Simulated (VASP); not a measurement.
Calculation: SCAN meta-GGA, VASP's PBE PAW potentials (set 64) (plane waves; VASP).

A VASP calculation is set up with these files.

**KPOINTS**
```
Automatic mesh
0
Gamma
7 7 7
0 0 0
```

### POSCAR
```
SrSe
1
    0.0000000000     3.1658564650     3.1658564650
    3.1658564650     0.0000000000     3.1658564650
    3.1658564650     3.1658564650     0.0000000000
Sr Se
1 1
Direct
  0.0000000000   0.0000000000   0.0000000000
  0.5000000000   0.5000000000   0.5000000000
```

INCAR:
```
SYSTEM = SrSe
PREC = Accurate
ENCUT = 520
EDIFF = 1E-7
NELM = 100
ALGO = Normal
LREAL = .FALSE.
LASPH = .TRUE.
ISMEAR = 0
SIGMA = 0.05
METAGGA = SCAN
LMIXTAU = .TRUE.
LMAXMIX = 4
LWAVE = .FALSE.
LCHARG = .FALSE.
ISIF = 2
```

POTCAR, in this order: Sr_sv Se (PBE.64 set). Program: vasp_std.

### Question
What will the output report for the number of irreducible k-points (NKPTS), largest plane-wave count, number of space-group operations, FFT grid (NGX, NGY, NGZ)?

### Answer

```
Quantity                                      Result
--------------------------------------  ------------
number of irreducible k-points (NKPTS)            20
largest plane-wave count                        1729
number of space-group operations                  48
FFT grid (NGX, NGY, NGZ)                36 × 36 × 36
```

The compound is SrSe in the rock salt structure. This cell is one point of a volume scan, at 1.03 of the reference volume.
